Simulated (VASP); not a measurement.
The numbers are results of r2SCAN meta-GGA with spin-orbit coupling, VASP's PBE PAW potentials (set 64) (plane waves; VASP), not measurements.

VASP ran on this input.

**INCAR**
```
SYSTEM = FeSi2
PREC = Accurate; ENCUT = 400; LREAL = .FALSE.
LASPH = .TRUE.
EDIFF = 1E-6; NELM = 100; ALGO = Normal
LMAXMIX = 4; LMIXTAU = .TRUE.
ISMEAR = 0; SIGMA = 0.05
METAGGA = R2SCAN; GGA_COMPAT = .FALSE.
MAGMOM = 0 0 0 0 0 0 0 0 0
LSORBIT = .TRUE.
LWAVE = .FALSE.; LCHARG = .FALSE.
```

POSCAR:
```
FeSi2
1
    2.6813862459     0.0000000000    -0.0000000000
    0.0000000000     2.6813862459     0.0000000000
    0.0000000000     0.0000000000     5.0984385502
Fe Si
1 2
Direct
  0.0000000000   1.0000000000   0.0000000000
  0.5000000000   0.5000000000   0.7285692774
  0.5000000000   0.5000000000   0.2714307226
```

### KPOINTS_OPT
```
k-points along high-symmetry lines
5
Line-mode
Reciprocal
  0.000000   0.000000   0.000000 ! GAMMA
  0.000000   0.500000   0.000000 ! X

  0.000000   0.500000   0.000000 ! X
  0.500000   0.500000   0.000000 ! M

  0.500000   0.500000   0.000000 ! M
  0.000000   0.000000   0.000000 ! GAMMA

  0.000000   0.000000   0.000000 ! GAMMA
  0.000000   0.000000   0.500000 ! Z

  0.000000   0.000000   0.500000 ! Z
  0.000000   0.500000   0.500000 ! R

  0.000000   0.500000   0.500000 ! R
  0.500000   0.500000   0.500000 ! A

  0.500000   0.500000   0.500000 ! A
  0.000000   0.000000   0.500000 ! Z

  0.000000   0.500000   0.000000 ! X
  0.000000   0.500000   0.500000 ! R

  0.500000   0.500000   0.000000 ! M
  0.500000   0.500000   0.500000 ! A
```

File KPOINTS:
```
Automatic mesh
0
Gamma
10 10 6
0 0 0
```

POTCAR, in this order: Fe Si (PBE.64 set). Program: vasp_ncl.

The run wrote:

### OUTCAR
```
 ion  position               nearest neighbor table
   1  0.000  0.000  0.000-   2 2.35   3 2.35   2 2.35   3 2.35   2 2.35   3 2.35   2 2.35   3 2.35
  LATTYP: Found a simple tetragonal cell.
 ALAT       =     2.6813862459
 C/A-ratio  =     1.9014189239
 Subroutine PRICEL returns:
 Original cell was already a primitive cell.
 Subroutine GETGRP returns: Found 16 space group operations
The static configuration has the point symmetry D_4h.
The dynamic configuration has the point symmetry D_4h.
The overall configuration has the point symmetry D_4h.
 Subroutine INISYM returns: Found 16 space group operations
 Subroutine IBZKPT returns following result:
 Found     84 irreducible k-points:

 Following reciprocal coordinates:
            Coordinates               Weight
  0.000000  0.000000  0.000000      1.000000
  0.100000  0.000000  0.000000      4.000000
  0.200000  0.000000  0.000000      4.000000
  0.300000  0.000000  0.000000      4.000000
  0.400000  0.000000  0.000000      4.000000
  0.500000  0.000000  0.000000      2.000000
  0.100000  0.100000  0.000000      4.000000
  0.200000  0.100000  0.000000      8.000000
...
```

**OSZICAR**
```
       N       E                     dE             d eps       ncg     rms          rms(c)
DAV:   1     0.716516238158E+02    0.71652E+02   -0.58119E+03  4040   0.114E+03
DAV:   2    -0.299183973771E+02   -0.10157E+03   -0.94457E+02  4040   0.280E+02
DAV:   3    -0.361343487501E+02   -0.62160E+01   -0.59115E+01  5432   0.786E+01
DAV:   4    -0.363672338798E+02   -0.23289E+00   -0.23118E+00  5168   0.150E+01
DAV:   5    -0.363772072736E+02   -0.99734E-02   -0.99667E-02  5488   0.286E+00    0.193E+01
DAV:   6    -0.376380925694E+02   -0.12609E+01   -0.36633E+01  5464   0.137E+02    0.208E+01
DAV:   7    -0.324696092369E+02    0.51685E+01   -0.20034E+01  5528   0.111E+02    0.597E+00
DAV:   8    -0.326104310232E+02   -0.14082E+00   -0.16690E+00  4688   0.952E+00    0.335E+00
DAV:   9    -0.325613697019E+02    0.49061E-01   -0.29767E-01  5512   0.120E+01    0.107E+00
DAV:  10    -0.325619497300E+02   -0.58003E-03   -0.17266E-02  4664   0.155E+00    0.430E-01
DAV:  11    -0.325644899465E+02   -0.25402E-02   -0.28069E-03  5080   0.808E-01    0.236E-01
DAV:  12    -0.325649896725E+02   -0.49973E-03   -0.95927E-04  5632   0.655E-01    0.967E-02
DAV:  13    -0.325649201546E+02    0.69518E-04   -0.55116E-04  6344   0.414E-01    0.392E-02
DAV:  14    -0.325649634929E+02   -0.43338E-04   -0.16925E-04  5608   0.240E-01    0.149E-02
DAV:  15    -0.325649830711E+02   -0.19578E-04   -0.11616E-05  4944   0.491E-02    0.986E-03
DAV:  16    -0.325649837323E+02   -0.66115E-06   -0.20831E-06  4592   0.301E-02
   1 F= -.32564984E+02 E0= -.32564110E+02  d E =-.174698E-02  mag=     0.0000     0.0000    -0.0000
       N       E                     dE             ncg
```

File OUTCAR:
```
------------------------ aborting loop because EDIFF is reached ----------------------------------------
  FORCE on cell =-STRESS in cart. coord.  units (eV):
  Direction    XX          YY          ZZ          XY          YZ          ZX
  --------------------------------------------------------------------------------------
  Total        0.0239517      0.0239517      0.0463030      0.0000000      0.0000000     -0.0000000
  in kB        1.0468639      1.0468639      2.0237830      0.0000000      0.0000000     -0.0000000
  external PRESSURE =       1.3725036 kB  Pullay stress =       0.0000000 kB
  volume of cell :       36.66
      direct lattice vectors                 reciprocal lattice vectors
     2.681386246  0.000000000  0.000000000     0.372941422  0.000000000  0.000000000
     0.000000000  2.681386246  0.000000000     0.000000000  0.372941422  0.000000000
     0.000000000  0.000000000  5.098438550     0.000000000  0.000000000  0.196138482
 POSITION                                       TOTAL-FORCE (eV/Angst)
 -----------------------------------------------------------------------------------
      0.00000      0.00000      0.00000        -0.000000     -0.000000      0.000000
      1.34069      1.34069      3.71457         0.000000      0.000000      0.000970
      1.34069      1.34069      1.38387        -0.000000     -0.000000     -0.000970
 -----------------------------------------------------------------------------------
    total drift:                               -0.000000      0.000000      0.000000
  FREE ENERGIE OF THE ION-ELECTRON SYSTEM (eV)
  ---------------------------------------------------
  free  energy   TOTEN  =       -32.5649837323 eV

  energy  without entropy=      -32.5632367481  energy(sigma->0) =      -32.56411024

 Ion:    1  E_soc:     -0.0087610

 Ion:    2  E_soc:     -0.0003824

 Ion:    3  E_soc:     -0.0003824
```
(Selected blocks of OUTCAR.)

The structure comes from a computed database's FeSi2 entry (P4/mmm); how it stands against other phases isn't given here. It was relaxed first.
